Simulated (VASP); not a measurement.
Here is the system:

```yaml
crystal:
  lattice:
    - [5.08281, 0.00000, 0.00000]
    - [0.00000, 7.18818, 0.00000]
    - [0.00000, 0.00000, 30.49917]
  atoms:
    - { symbol: K, position: [0.00000, 0.00000, 0.29665] }
    - { symbol: K, position: [0.50000, 0.50000, 0.37135] }
    - { symbol: K, position: [0.00000, 0.00000, 0.45876] }
    - { symbol: K, position: [0.50000, 0.50000, 0.54124] }
    - { symbol: K, position: [0.00000, 0.00000, 0.62865] }
    - { symbol: K, position: [0.50000, 0.50000, 0.70335] }
    - { symbol: I, position: [0.50000, 0.00000, 0.37378] }
    - { symbol: I, position: [0.00000, 0.50000, 0.29165] }
    - { symbol: I, position: [0.50000, 0.00000, 0.54141] }
    - { symbol: I, position: [0.00000, 0.50000, 0.45859] }
    - { symbol: I, position: [0.50000, 0.00000, 0.70835] }
    - { symbol: I, position: [0.00000, 0.50000, 0.62622] }
```

All values below come from PBE GGA, VASP's PBE PAW potentials (set 64) (plane waves; VASP). Settings: PREC = Normal, 400 eV cut-off, 4×3×1 Γ-centred mesh, Gaussian smearing of 0.050 eV, potentials K_sv I.

Unless said otherwise, spin-orbit coupling is left out, though it shifts the bands of the heavy elements here.

Estimate the energy per atom (σ→0), band gap (on the k-mesh) with the smallest direct gap where there is one.

| Property | Result |
|---|---|
| band gap (on the k-mesh) | 3.43 eV |
| smallest direct gap (on the k-mesh) | 3.43 eV |
| energy per atom (σ→0) | -262.2 kJ/mol of atoms |

The cell is a thin slab with vacuum, built from KI (rock salt): (110) face.
